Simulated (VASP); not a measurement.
# WO₃: convergence, excited state by fixed occupations

WO₃, molecule in box, 4 atoms in the cell. PBE, excited states by fixed occupations; PAW potentials O, W_sv (PBE set). VASP 6.6.1.

Wanted: vertical excitation within 0.03 eV; triplet within 0.03 eV.

Electron moved: highest filled to lowest empty level.

POSCAR of the starting run:
```
WO3
1.0
    9.4840000000      0.0000000000      0.0000000000
    0.0000000000     10.5450000000      0.0000000000
    0.0000000000      0.0000000000     11.2310000000
O W
3 1
Direct
    0.4401881100      0.5271318600      0.6171413800
    0.5782325800      0.3935589100      0.4400559200
    0.4217674200      0.6064410900      0.3828586200
    0.4265966500      0.4750777600      0.4728838200
```

The series start from Algorithm at fixed occupations: Damped, LDIAG false; Cutoff (eV): 430; SCF threshold (eV): 1e-5; Vacuum (Å): 8. Each series keeps the choices made before it, and each single choice may use up half of a tolerance. Times cover all steps of a run.

## Algorithm at fixed occupations

| Algorithm at fixed occupations | Vertical excitation (eV) | Triplet (eV) | Time (s) |
|---|---|---|---|
| Damped, LDIAG false | 1.896 | 1.901 | 59 |
| All, LDIAG false | 1.896 | 1.901 | 64 |
| VeryFast, LDIAG false | 1.896 | 1.901 | 67 |
| Normal | 1.896 | 1.901 | 67 |

Chosen: Damped, LDIAG false; no other choice that stays within half of the tolerance saves 30 % of the time.

## Cutoff (eV)

| Cutoff (eV) | Vertical excitation (eV) | Triplet (eV) | Time (s) |
|---|---|---|---|
| 300 | 1.931 | 1.935 | 33 |
| 360 | 1.908 | 1.912 | 50 |
| 430 | 1.896 | 1.901 | 59 |
| 520 | 1.892 | 1.897 | 80 |
| 650 (reference) | 1.893 | 1.898 | 122 |

Chosen: 360, the loosest value from which every tighter one stays within half of the tolerance.

## SCF threshold (eV)

| SCF threshold (eV) | Vertical excitation (eV) | Triplet (eV) | Time (s) |
|---|---|---|---|
| 0.0001 | 1.908 | 1.912 | 44 |
| 1e-5 | 1.908 | 1.912 | 50 |
| 1e-6 (reference) | 1.908 | 1.912 | 58 |

Chosen: 0.0001.

## Vacuum (Å)

| Vacuum (Å) | Vertical excitation (eV) | Triplet (eV) | Time (s) |
|---|---|---|---|
| 6 | 1.952 | 1.956 | 24 |
| 8 | 1.908 | 1.912 | 44 |
| 10 | 1.890 | 1.895 | 88 |
| 12 (reference) | 1.881 | 1.886 | 180 |

Chosen: 10.

## All choices together

| Input | Vertical excitation (eV) | Triplet (eV) | Time (s) |
|---|---|---|---|
| fixed occupations from random orbitals, ALGO = Normal, at the starting cutoff and vacuum (naive) | 1.896 | 1.901 | 64 |
| chosen settings | 1.890 | 1.895 | 88 |
| reference settings throughout | 1.867 | 1.872 | 461 |

The tolerance is met.

## The input

INCAR.step1:
```
ALGO = Normal
EDIFF = 1E-4
ENCUT = 360
GGA = PE
ISMEAR = 0
ISPIN = 2
ISYM = 0
LASPH = T
LCHARG = F
LMAXMIX = 4
LORBIT = 11
LREAL = F
LWAVE = T
MAGMOM = 4*0
NBANDS = 24
NELM = 200
NUPDOWN = 0
PREC = Accurate
SIGMA = 0.01
```

INCAR.step2:
```
ALGO = Damped
EDIFF = 1E-4
ENCUT = 360
FERDO = 15*1 1*0 1*1 7*0
FERWE = 16*1 8*0
GGA = PE
ISMEAR = -2
ISPIN = 2
ISTART = 1
ISYM = 0
LASPH = T
LCHARG = F
LDIAG = F
LMAXMIX = 4
LORBIT = 11
LREAL = F
LWAVE = F
MAGMOM = 4*0
NBANDS = 24
NELM = 300
PREC = Accurate
SIGMA = 0.01
TIME = 0.4
```

INCAR.step3, as INCAR.step2 but for:
```
- FERDO = 15*1 1*0 1*1 7*0
- FERWE = 16*1 8*0
+ FERDO = 15*1 9*0
+ FERWE = 17*1 7*0
```

KPOINTS:
```
k-points
0
Gamma
  1 1 1
```

POSCAR:
```
WO3
1.0
   11.4840000000      0.0000000000      0.0000000000
    0.0000000000     12.5450000000      0.0000000000
    0.0000000000      0.0000000000     13.2310000000
O W
3 1
Direct
    0.4506047600      0.5228062700      0.5994346700
    0.5646078400      0.4105286700      0.4491168700
    0.4353921600      0.5894713300      0.4005653300
    0.4393803400      0.4790510800      0.4769826200
```

Commands (each step's output is kept before the next begins):
```
cat potpaw_PBE.64/O/POTCAR potpaw_PBE.64/W_sv/POTCAR > POTCAR
cp INCAR.step1 INCAR
mpirun -np 4 vasp_gam > vasp.out
cp WAVECAR WAVECAR.0
cp INCAR.step2 INCAR
mpirun -np 4 vasp_gam > vasp.out
cp WAVECAR.0 WAVECAR
cp INCAR.step3 INCAR
mpirun -np 4 vasp_gam > vasp.out
```

The naive input happens to agree within the tolerance here, in 64 s.

Limits: The excited determinant mixes singlet and triplet.

The chosen input took VASP 6.6.1 88 s on 4 cores (AMD EPYC 9R45 (Zen 5)), a shared host.
